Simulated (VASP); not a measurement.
# Ca2BrCl (P4mm) in VASP: vibrations by perturbation theory with PBE

Aim: the vibrations by perturbation theory of Ca2BrCl with PBE.

Everything below comes from runs of VASP 6.6.1. Logs are shortened: lines on timing, memory, paths and dates and some standing lists are left out, and cuts for length are marked.

**1. The cell of the first run**

It takes space group P4mm (No. 99, tetragonal). Conventional cell: a = 3.712 Å, b = 3.712 Å, c = 9.433 Å, α = 90.00°, β = 90.00°, γ = 90.00°. Within 4.1 Å of Ca (site symmetry 4mm) lie 4 Br at 3.03 Å and 8 Ca at 3.71 to 4.09 Å. Within 3.8 Å of Ca (site symmetry 4mm) lie 4 Cl at 2.91 Å and 4 Ca at 3.71 Å. Within 3.8 Å of Cl (site symmetry 4mm) lie 4 Ca at 2.91 Å and 4 Cl at 3.71 Å. Br (site symmetry 4mm) has 4 Ca at 3.03 Å and 4 Br at 3.71 Å within 4.0 Å.

**2. Vibrations by perturbation theory, PBE**

The input, INCAR:

```
PREC = Accurate
ENCUT = 520
EDIFF = 1E-8
ISMEAR = 1
SIGMA = 0.2
LREAL = False
LASPH = True
NELM = 100
ALGO = Normal
ISIF = 2
LWAVE = False
LCHARG = False
GGA = PE
NBANDS = 25
IBRION = 8
NSW = 1
KPAR = 4
```

The input, KPOINTS:

```
Automatic mesh
0
Gamma
  12 12 6
```

The input, POSCAR:

```
Ca2BrCl
1.0
    3.7116912627      0.0000000000      0.0000000000
    0.0000000000      3.7116912627      0.0000000000
    0.0000000000      0.0000000000      9.4329130403
Ca Cl Br
2 1 1
Direct
    0.0000000000      0.5000000000      0.1591419175
    0.5000000000      0.0000000000      0.8267937810
    0.0000000000      0.5000000000      0.6937919901
    0.5000000000      0.0000000000      0.3202723113
```

Potentials or basis: VASP PAW PBE potentials, release 64 (Ca_sv, Cl, Br).

On the command line:

```console
$ cat potpaw_PBE.64/Ca_sv/POTCAR potpaw_PBE.64/Cl/POTCAR potpaw_PBE.64/Br/POTCAR > POTCAR
$ mpirun -np 4 vasp_std > vasp.out
```

OUTCAR:

```text
PREC = Accurate
   ENCUT = 520
   EDIFF = 1E-8
   ISMEAR = 1
   LREAL = False
   LASPH = True
   NELM = 100
   ISIF = 2
   GGA = PE
   IBRION = 8
   NSW = 1

 ion  position               nearest neighbor table
   1  0.000  0.500  0.159-
   2  0.500  0.000  0.827-   3 2.91   3 2.91   3 2.91   3 2.91
   3  0.000  0.500  0.694-   2 2.91   2 2.91   2 2.91   2 2.91
   4  0.500  0.000  0.320-

  LATTYP: Found a simple tetragonal cell.
 ALAT       =     3.7116912627
 C/A-ratio  =     2.5414056215

  Lattice vectors:

 A1 = (   3.7116912627,   0.0000000000,   0.0000000000)
 A2 = (   0.0000000000,   3.7116912627,   0.0000000000)
 A3 = (   0.0000000000,   0.0000000000,   9.4329130403)

Analysis of symmetry for initial positions (statically):
=====================================================================
 Subroutine PRICEL returns:
 Original cell was already a primitive cell.

 Routine SETGRP: Setting up the symmetry group for a
 simple tetragonal supercell.

 Subroutine GETGRP returns: Found  8 space group operations
 (whereof  4 operations were pure point group operations)
 out of a pool of 16 trial point group operations.

The static configuration has the point symmetry C_2v.
 The point group associated with its full space group is C_4v.

Analysis of symmetry for dynamics (positions and initial velocities):
=====================================================================
 Subroutine PRICEL returns:
 Original cell was already a primitive cell.

 Routine SETGRP: Setting up the symmetry group for a
 simple tetragonal supercell.

 Subroutine GETGRP returns: Found  8 space group operations
 (whereof  4 operations were pure point group operations)
 out of a pool of 16 trial point group operations.

The dynamic configuration has the point symmetry C_2v.
 The point group associated with its full space group is C_4v.

 Subroutine INISYM returns: Found  8 space group operations
 (whereof  4 operations are pure point group operations),
 and found     1 'primitive' translations

----------------------------------------------------------------------------------------

                                     Primitive cell

  volume of cell :     129.9540

  direct lattice vectors                    reciprocal lattice vectors
     3.711691263  0.000000000  0.000000000     0.269418960  0.000000000  0.000000000
     0.000000000  3.711691263  0.000000000     0.000000000  0.269418960  0.000000000
     0.000000000  0.000000000  9.432913040     0.000000000  0.000000000  0.106011790

  length of vectors
     3.711691263  3.711691263  9.432913040     0.269418960  0.269418960  0.106011790

  position of ions in fractional coordinates (direct lattice)
     0.000000000  0.500000000  0.159141918
     0.500000000  0.000000000  0.826793781
     0.000000000  0.500000000  0.693791990
     0.500000000  0.000000000  0.320272311

  ion indices of the primitive-cell ions
   primitive index   ion index
                 1           1
                 2           2
                 3           3
                 4           4
[... 119 lines left out ...]
  free energy    TOTEN  =       -13.46204627 eV

  energy without entropy =      -13.46392374  energy(sigma->0) =      -13.46267210

 E-fermi :   3.2455     XC(G=0):  -7.9952

 val. band max:        3.2449092023   @ k =   0.5000   0.2500   0.5000
 cond. band min:       3.2471854281   @ k =   0.5000   0.2500   0.3333
 fundamental gap:      0.0022762258
 Fermi energy:         3.2454875986

 k-point     1 :       0.0000    0.0000    0.0000
  band No.  band energies     occupation
      1     -39.3723      2.00000
      2     -39.1623      2.00000
      3     -20.3347      2.00000
      4     -20.3347      2.00000
      5     -20.3335      2.00000
      6     -20.1296      2.00000
[... 661 lines left out ...]
     24       6.3698     -0.00000
     25       6.6079     -0.00000

 [... further k-points ...]

------------------------ aborting loop because EDIFF is reached ----------------------------------------

  FORCE on cell =-STRESS in cart. coord.  units (eV):
  Direction    XX          YY          ZZ          XY          YZ          ZX
  --------------------------------------------------------------------------------------
  -------------------------------------------------------------------------------------
  Total        0.0496983      0.0496983      0.0215841      0.0000000      0.0000000      0.0000000
  in kB        0.6127207      0.6127207      0.2661060      0.0000000      0.0000000      0.0000000
  external PRESSURE =       0.4971825 kB  Pullay stress =       0.0000000 kB

 VOLUME and BASIS-vectors are now :
 -----------------------------------------------------------------------------
  energy-cutoff  :      520.00
  volume of cell :      129.95
      direct lattice vectors                 reciprocal lattice vectors
     3.711691263  0.000000000  0.000000000     0.269418960  0.000000000  0.000000000
     0.000000000  3.711691263  0.000000000     0.000000000  0.269418960  0.000000000
     0.000000000  0.000000000  9.432913040     0.000000000  0.000000000  0.106011790

 POSITION                                       TOTAL-FORCE (eV/Angst)
 -----------------------------------------------------------------------------------
      0.00000      1.85585      1.50117         0.000000      0.000000     -0.009108
      1.85585      0.00000      7.79907         0.000000      0.000000      0.008357
      0.00000      1.85585      6.54448         0.000000      0.000000     -0.012806
      1.85585      0.00000      3.02110         0.000000      0.000000      0.013557
 -----------------------------------------------------------------------------------
    total drift:                                0.000000      0.000000     -0.000446

  FREE ENERGIE OF THE ION-ELECTRON SYSTEM (eV)
  ---------------------------------------------------
  free  energy   TOTEN  =       -13.4620462747 eV

  energy  without entropy=      -13.4639237362  energy(sigma->0) =      -13.46267210

[... ionic steps 2 to 12 ...]

--------------------------------------- Ionic step       13  -------------------------------------------

------------------------ aborting loop because EDIFF is reached ----------------------------------------

[... ionic steps 14 to 14 ...]

--------------------------------------- Ionic step       15  -------------------------------------------

 Free energy of the ion-electron system (eV)
  ---------------------------------------------------
  ---------------------------------------------------
  free energy    TOTEN  =        -0.16923973 eV

  energy without entropy =       -0.16923874

------------------------ aborting loop because EDIFF is reached ----------------------------------------

 INTERNAL STRAIN TENSOR  FOR ION    4  DIRECTION 3   (eV/Angst):
 -----------------------------------------------------------------------------
    -2.81223  0.00000  0.00000
     0.00000 -2.81223  0.00000
     0.00000  0.00000 -5.44770

 INTERNAL STRAIN TENSOR FOR ION    4 for displacements in x,y,z  (eV/Angst):
          X           Y           Z          XY          YZ          ZX
  --------------------------------------------------------------------------------
  x     0.00000     0.00000     0.00000     0.00000     0.00000    -1.81488
  y     0.00000     0.00000     0.00000     0.00000    -1.87000     0.00000
  z    -2.81223    -2.81223    -5.44770     0.00000     0.00000     0.00000

 SECOND DERIVATIVES (NOT SYMMETRIZED)
 ------------------------------------
               1X          1Y          1Z          2X          2Y          2Z          3X          3Y          3Z          4X          4Y          4Z
  1X    -1.576084    0.000000    0.000000    0.272916    0.000000    0.000000    0.020027    0.000000    0.000000    1.283141    0.000000    0.000000
  1Y     0.000000   -1.576084    0.000000    0.000000    0.272916    0.000000    0.000000    0.020027    0.000000    0.000000    1.283141    0.000000
  1Z     0.000000    0.000000   -4.264483    0.000000    0.000000    1.888380    0.000000    0.000000   -0.330999    0.000000    0.000000    2.707102
  2X     0.267228    0.000000    0.000000   -1.397491    0.000000    0.000000    1.122448    0.000000    0.000000    0.007815    0.000000    0.000000
  2Y     0.000000    0.267228    0.000000    0.000000   -1.397491    0.000000    0.000000    1.122448    0.000000    0.000000    0.007815    0.000000
  2Z     0.000000    0.000000    1.888587    0.000000    0.000000   -3.841508    0.000000    0.000000    2.353017    0.000000    0.000000   -0.400096
  3X     0.020917    0.000000    0.000000    1.123976    0.000000    0.000000   -1.177859    0.000000    0.000000    0.032966    0.000000    0.000000
  3Y     0.000000    0.020917    0.000000    0.000000    1.123976    0.000000    0.000000   -1.177859    0.000000    0.000000    0.032966    0.000000
  3Z     0.000000    0.000000   -0.326512    0.000000    0.000000    2.354569    0.000000    0.000000   -2.629981    0.000000    0.000000    0.601924
  4X     1.283762    0.000000    0.000000    0.013621    0.000000    0.000000    0.032884    0.000000    0.000000   -1.330266    0.000000    0.000000
  4Y     0.000000    1.283762    0.000000    0.000000    0.013621    0.000000    0.000000    0.032884    0.000000    0.000000   -1.330266    0.000000
  4Z     0.000000    0.000000    2.706516    0.000000    0.000000   -0.403386    0.000000    0.000000    0.598112    0.000000    0.000000   -2.901243

 Eigenvectors and eigenvalues of the dynamical matrix
 ----------------------------------------------------

   1 f  =    6.715672 THz    42.195811 2PiTHz  224.010701 cm-1    27.773775 meV
             X         Y         Z           dx          dy          dz
      0.000000  1.855846  1.501172     0.000000    0.000000   -0.586764
      1.855846  0.000000  7.799074    -0.000000    0.000000    0.636376
      0.000000  1.855846  6.544480     0.000000    0.000000   -0.432288
      1.855846  0.000000  3.021101    -0.000000   -0.000000    0.252705
[... 71 lines left out ...]
  12 f/i=    0.010716 THz     0.067331 2PiTHz    0.357450 cm-1     0.044318 meV
             X         Y         Z           dx          dy          dz
      0.000000  1.855846  1.501172    -0.373151   -0.252366   -0.000000
      1.855846  0.000000  7.799074    -0.379099   -0.256388   -0.000000
      0.000000  1.855846  6.544480    -0.355898   -0.240698   -0.000000
      1.855846  0.000000  3.021101    -0.525865   -0.355648   -0.000000

--------------------------------------------------------------------------------------------------------

 ELASTIC MODULI CONTR FROM IONIC RELAXATION (kBar)
 Direction    XX          YY          ZZ          XY          YZ          ZX
 --------------------------------------------------------------------------------
 XX         -57.7685    -57.7685    -90.5223      0.0000     -0.0000      0.0000
 YY         -57.7685    -57.7685    -90.5223      0.0000     -0.0000      0.0000
 ZZ         -90.5223    -90.5223   -357.3400      0.0000     -0.0000      0.0000
 XY           0.0000      0.0000      0.0000      0.0000      0.0000      0.0000
 YZ          -0.0000     -0.0000     -0.0000      0.0000    -64.8285      0.0000
 ZX           0.0000      0.0000      0.0000      0.0000      0.0000    -82.9108
 --------------------------------------------------------------------------------
```

Wall time 89 min (4 MPI ranks of Intel Xeon Platinum 8488C (Sapphire Rapids), shared host); peak memory 1.7 GiB.

Results:

```yaml
Highest_phonon_frequency_at_Γ_LO-TO_splitting_left_out: 224 cm⁻¹
```

Phonon frequencies in cm⁻¹ (negative: imaginary):
| q point | frequencies |
| --- | --- |
| (0.000, 0.000, 0.000) | 0 0 0 42 42 90 119 119 133 133 164 224 |
